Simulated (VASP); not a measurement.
Output of a VASP run:

### OSZICAR
```
       N       E                     dE             d eps       ncg     rms          rms(c)
DAV:   1     0.157808258505E+03    0.15781E+03   -0.12793E+04 10376   0.141E+03
DAV:   2     0.169497829670E+01   -0.15611E+03   -0.15292E+03 10672   0.361E+02
DAV:   3    -0.156665143659E+01   -0.32616E+01   -0.32553E+01 12864   0.624E+01
DAV:   4    -0.157044305858E+01   -0.37916E-02   -0.37916E-02 11848   0.188E+00
DAV:   5    -0.157045434032E+01   -0.11282E-04   -0.11282E-04 13056   0.941E-02    0.408E+00
DAV:   6    -0.148122542543E+01    0.89229E-01   -0.27285E-01 10872   0.665E+00    0.328E+00
DAV:   7    -0.147776077915E+01    0.34646E-02   -0.28358E-02 11664   0.172E+00    0.161E+00
DAV:   8    -0.147830532037E+01   -0.54454E-03   -0.34077E-03 11096   0.817E-01    0.885E-02
DAV:   9    -0.147835498588E+01   -0.49666E-04   -0.36070E-05 13608   0.700E-02    0.346E-02
DAV:  10    -0.147839429934E+01   -0.39313E-04   -0.36280E-05 11184   0.682E-02    0.387E-03
DAV:  11    -0.147839425544E+01    0.43897E-07   -0.27201E-08 10736   0.161E-03
   1 F= -.14783943E+01 E0= -.14783834E+01  d E =-.326516E-04
```

**OUTCAR**
```
------------------------ aborting loop because EDIFF is reached ----------------------------------------
  FORCE on cell =-STRESS in cart. coord.  units (eV):
  Direction    XX          YY          ZZ          XY          YZ          ZX
  --------------------------------------------------------------------------------------
  Total        0.2658346      0.2919168      0.3237529      0.0000000      0.0435143      0.0000000
  in kB        9.3828349     10.3034257     11.4271065      0.0000000      1.5358721      0.0000000
  external PRESSURE =      10.3711224 kB  Pullay stress =       0.0000000 kB
  volume of cell :       45.39
      direct lattice vectors                 reciprocal lattice vectors
     1.496565086 -2.592127066  0.019440953     0.334098400 -0.192902629 -0.001446770
     1.496565086  2.592127066 -0.019440953     0.334098400  0.192902629  0.001446770
     0.000000000 -0.043882548  5.851006372     0.000000000  0.001281903  0.170920384
 POSITION                                       TOTAL-FORCE (eV/Angst)
 -----------------------------------------------------------------------------------
      1.49657      0.85307      1.45627         0.000000      0.000520      0.000063
      1.49657     -0.89696      4.39474         0.000000     -0.000520     -0.000063
 -----------------------------------------------------------------------------------
    total drift:                               -0.000000     -0.000000      0.000000
  FREE ENERGIE OF THE ION-ELECTRON SYSTEM (eV)
  ---------------------------------------------------
  free  energy   TOTEN  =        -1.4783942554 eV

  energy  without entropy=       -1.4783616038  energy(sigma->0) =       -1.47838337
```
(Selected blocks of OUTCAR.)

POSCAR:
```
Cd
1
    1.4965650857    -2.5921270655     0.0194409530
    1.4965650857     2.5921270655    -0.0194409530
    0.0000000000    -0.0438825478     5.8510063721
Cd
2
Direct
  0.3333330000   0.6666670000   0.2500000000
  0.6666670000   0.3333330000   0.7500000000
```

Task: Write an INCAR and KPOINTS that could have produced this output.

Result: One answer among several that fit: the input of the run itself, PBE GGA, plane waves, VASP's PBE PAW potentials (set 64).

**KPOINTS**
```
Automatic mesh
0
Gamma
14 14 6
0 0 0
```

**INCAR**
```
SYSTEM  =  Cd
PREC  =  Accurate; ENCUT  =  480; LREAL  =  .FALSE.
LASPH  =  .TRUE.
EDIFF  =  1E-7; NELM  =  100; ALGO  =  Normal
LMAXMIX  =  4
ISMEAR  =  1; SIGMA  =  0.1
GGA  =  PE
ISIF  =  2
LWAVE  =  .FALSE.; LCHARG  =  .FALSE.
```

POTCAR, in this order: Cd (PBE.64 set). Program: vasp_std.

The compound is Cd in the hcp structure. This cell was strained or had an atom moved on purpose.
